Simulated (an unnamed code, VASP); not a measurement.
# Cross-check of Si between VASP and the unnamed code, part 2 of 2

Aim: how closely do two programs agree when they are given the same cell, functional and k mesh? The start cell is built, not measured: Ordered cell of the SiGe line on the Si structure.

VASP 6.6.1 and the unnamed code.

So far. Step 2 (VASP: single point, PBEsol): The run ends at a pressure of 0.26 GPa. Step 3 (unnamed code: single point, PBEsol): The run ends at a pressure of 0.16 GPa.

### Step 5. The unnamed code: single point, LDA, volume scaled by 0.985

Level of this step: the unnamed code beside VASP: Kohn-Sham DFT, plane waves, LDA (unnamed code).

A single point gives forces, pressure and levels at one fixed geometry, so differences don't come from the geometry; what else differs is listed under the comparison. The cell compared in this pair holds 155.38 Å³, against 160.19 Å³ for the pair before.

The cell is a member of a volume series, scaled by 0.985 from a relaxed one, so a pressure remains.

Contents of input.yaml:

```yaml
crystal:
  lattice:
    - [5.37610314, 0.0, 0.0]
    - [0.0, 5.37610314, 0.0]
    - [0.0, 0.0, 5.37610314]
  atoms:
    - { symbol: Si, position: [0.5, 0.0, 0.5] }
    - { symbol: Si, position: [0.25, 0.25, 0.25] }
    - { symbol: Si, position: [0.5, 0.5, 0.0] }
    - { symbol: Si, position: [0.25, 0.75, 0.75] }
    - { symbol: Si, position: [0.0, 0.0, 0.0] }
    - { symbol: Si, position: [0.75, 0.25, 0.75] }
    - { symbol: Si, position: [0.0, 0.5, 0.5] }
    - { symbol: Si, position: [0.75, 0.75, 0.25] }
hamiltonian:
  xc: lda
  pseudopotentials: { kind: paw }
kpoints:
  mp_grid: { grid: [4, 4, 4] }
scf:
  occupations: { method: gaussian, width: 0.03 }
  n_extra_bands: 6
output:
  forces: true
  stress: true
  eigenvalues: true
  write_density: true
  write_potential: true
  elf: true
  volumetric_format: npy
```

Command:

```sh
$ dft run input.yaml --threads 4 --pin off --max-ram 9216MiB --backend cpu --events-out ev --progress --plain --runs-dir out
```

Numbers of over 12 decimals in the logs are rounded to 6 here.

Log:

```text
[...]
Crystal: 8 atoms, lattice volume = 155.383 Å³
Basis set: ecut = 420 eV, 2969 PW (Γ)
Bands: 22, of which v1, the nominal top of the filled ones, is band 16 counted from 1 (15 counted from 0)
Symmetry: 192 space group operations
[...]
k-points: 10 of 64
[...]
k-point 0: bands = [... 12 lower, 3.4425, 6.3750, 6.3750, 6.3750, 6.9217, 6.9217, 6.9217, 6.9217, ... 2 higher]
  k-point 1: bands = [... 12 lower, 3.6935, 5.0497, 5.5377, 5.5377, 6.8425, 7.7590, 8.2349, 8.2349, ... 2 higher]
  k-point 2: bands = [... 12 lower, 4.4263, 4.4263, 4.4263, 4.4263, 7.3901, 7.3901, 9.4032, 9.4032, ... 2 higher]
  k-point 9: bands = [... 12 lower, 5.1527, 5.1527, 5.1527, 5.1527, 7.9025, 7.9025, 7.9025, 7.9025, ... 2 higher]
[key lines of the parts left out:]
SCF converged after 6 iterations
Free energy (F): -4869.153651 eV
Fermi energy:    6.608051 eV
P = ⅓ Tr σ = 1.4589 GPa (14.589 kbar)
```

Wall time 0.52 s (4 threads of AMD EPYC 9R45, shared host); peak memory 0.48 GiB.

The run ends at a pressure of 1.46 GPa.

### Step 6. VASP: single point, LDA, volume scaled by 0.985

The same cell, functional (in two slightly different forms), mesh and smearing now go to VASP, with its own data sets and cutoff.

The input asks for a relaxation, which ended at its first step since no free force or stress exceeded the threshold; so it serves as a single point.

Contents of INCAR:

```
SYSTEM = Si
PREC = Accurate
ENCUT = 500
EDIFF = 1E-06
NELM = 100
ISMEAR = 0
SIGMA = 0.03
LREAL = .FALSE.
ALGO = Normal
GGA = CA
NBANDS = 24
LORBIT = 11
LWAVE = .FALSE.
LCHARG = .FALSE.
KPAR = 8
NCORE = 2
IBRION = 2
NSW = 30
ISIF = 4
EDIFFG = -0.01
```

Contents of POSCAR:

```
Si
1.0
    5.3761031426      0.0000000000      0.0000000000
    0.0000000000      5.3761031426      0.0000000000
    0.0000000000      0.0000000000      5.3761031426
Si
8
Direct
    0.5000000000      0.0000000000      0.5000000000
    0.2500000000      0.2500000000      0.2500000000
    0.5000000000      0.5000000000      0.0000000000
    0.2500000000      0.7500000000      0.7500000000
    0.0000000000      0.0000000000      0.0000000000
    0.7500000000      0.2500000000      0.7500000000
    0.0000000000      0.5000000000      0.5000000000
    0.7500000000      0.7500000000      0.2500000000
```

Contents of KPOINTS:

```
Automatic mesh
0
Gamma
4 4 4
0 0 0
```

The projector-augmented-wave data sets are Si (LDA family, release 64).

Command:

```sh
$ mpirun -np 16 vasp_std
```

Log:

```text
[banner, memory and clock lines left out]
running   16 mpi-ranks, on    1 nodes
[...]
LDA part: xc-table for (Slater(with rela. corr.)+CA(PZ))
 , standard interpolation
 POSCAR, INCAR and KPOINTS ok, starting setup
[...]
entering main loop
       N       E                     dE             d eps       ncg     rms          rms(c)
DAV:   1     0.653882846946E+02    0.65388E+02   -0.11930E+04   480   0.106E+03
DAV:   2    -0.435149027052E+02   -0.10890E+03   -0.10089E+03   632   0.157E+02
DAV:   3    -0.486790757285E+02   -0.51642E+01   -0.50813E+01   616   0.322E+01
DAV:   4    -0.487757684001E+02   -0.96693E-01   -0.96571E-01   600   0.548E+00
[...]
DAV:  10    -0.476454256739E+02   -0.62674E-04   -0.10882E-04   584   0.533E-02    0.108E-01
DAV:  11    -0.476454221121E+02    0.35619E-05   -0.81464E-06   592   0.143E-02    0.170E-03
DAV:  12    -0.476454221251E+02   -0.13069E-07   -0.10366E-07   360   0.178E-03
   1 F= -.47645422E+02 E0= -.47645422E+02  d E =-.476454E+02
[...]
reached required accuracy - stopping structural energy minimisation
```

Parts of OUTCAR (step 6):

```text
  Total        1.4619807      1.4619807      1.4619807     -0.0000000     -0.0000000     -0.0000000
  in kB       15.0747265     15.0747265     15.0747265     -0.0000000     -0.0000000     -0.0000000
  external PRESSURE =      15.0747265 kB  Pullay stress =       0.0000000 kB

 POSITION                                       TOTAL-FORCE (eV/Angst)
 -----------------------------------------------------------------------------------
      2.68805      0.00000      2.68805        -0.000000     -0.000000     -0.000000
      1.34403      1.34403      1.34403         0.000000      0.000000      0.000000
      2.68805      2.68805      0.00000        -0.000000      0.000000     -0.000000
      1.34403      4.03208      4.03208         0.000000     -0.000000      0.000000
      0.00000      0.00000      0.00000        -0.000000     -0.000000     -0.000000
      4.03208      1.34403      4.03208         0.000000     -0.000000      0.000000
      0.00000      2.68805      2.68805        -0.000000      0.000000     -0.000000
      4.03208      4.03208      1.34403         0.000000      0.000000      0.000000
 -----------------------------------------------------------------------------------
    total drift:                                0.000000     -0.000000     -0.000000

  FREE ENERGIE OF THE ION-ELECTRON SYSTEM (eV)
  ---------------------------------------------------
  free  energy   TOTEN  =       -47.6454221251 eV

  energy  without entropy=      -47.6454221251  energy(sigma->0) =      -47.64542213

 reached required accuracy - stopping structural energy minimisation

[... 1 part as in an earlier step ...]

[... 2 further parts left out ...]
[key lines of the parts left out:]
E-fermi :   6.2641
```

The run keeps the 48 symmetry operations of its start, so it cannot find a distortion of lower symmetry.

### Step 7. Comparison

What differs besides the data sets and the points named for the pairs above, as far as they apply: the two LDA forms differ slightly; the cutoff is 420 eV in the unnamed code and 500 eV in VASP; VASP's log shows a relativistic correction to its local exchange, the unnamed code's none. Total energies have different zeros and are not compared.

The two programs side by side:

```tsv
quantity	unnamed code	VASP	difference
pressure (GPa)	1.46	1.51	-0.05
gap on the k mesh (eV)	0.468	0.466	+0.002
```

A gap on the mesh is an upper bound, since the band edges may lie between its points. The unnamed code's pressure holds a Pulay correction of 0.05 GPa; VASP's holds none.

### Step 8. What came out

```yaml
difference_in_gap_on_the_k_mesh_single_point_pbesol: 0.0045 eV
difference_in_gap_on_the_k_mesh_single_point_lda_volume_scaled_by_0p985: 0.0017 eV
```

The difference in gap on the k mesh is 0.0045 eV (single point, PBEsol), within the 0.08 eV picked in this series as the mark of a large difference. How closely two codes agree says nothing of how well the functional describes the real material.

[Lines on the potential files, build, host, timing and source positions are cut from VASP's logs without a mark.]

[Logs are printed without paths, hosts, clocks, repeated set-up lines and the standing remarks that a program may print on its own settings, such as how far it seeks lower states.]

[Hosts, paths, dates, database ids (printed as entryN), source tags and the programs' standing remarks are cut or masked in the printed files.]
